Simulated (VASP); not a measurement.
Na2S (antifluorite):

```
Na2S
1.0
    0.00000     3.27000     3.27000
    3.27000     0.00000     3.27000
    3.27000     3.27000     0.00000
Na S
2 1
Direct
  0.25000   0.25000   0.25000
  0.75000   0.75000   0.75000
  0.00000   0.00000   0.00000
```

The lowest empty band near Γ, direction [110], from mBJ (TB09) with spin-orbit coupling in VASP (PAW); its two spin partners are averaged. The gap over the points computed is 4.78 eV, and the next band on that side lies 4.55 eV away at the edge.

Run with 400 eV cut-off, 7×7×7 Γ-centred mesh, Gaussian smearing of 0.050 eV, potentials Na_pv S.

| distance from the edge in k (1/Å) | distance in energy (meV) |
|---|---|
| 0.025 | 5.4 |
| 0.035 | 10.6 |
| 0.050 | 21.6 |
| 0.070 | 42.2 |

Problem. Fit E(1 + αE) = ħ²k²/2m* (ħ²/2m0 = 3.810 eV Å²) and predict the row at 0.095 1/Å.

Solution. The rows don't resolve α, so a parabola serves: the electron mass is m* = 0.442 m0, and so 77.8 meV. The run gave 77.1 meV, -0.7 meV from the fit.

Left out are points under 3 meV from the edge, since the levels carry 0.1 meV, and points farther than half the way to the next band.

The compound is Na2S in the antifluorite structure. The cell was not relaxed at this level.
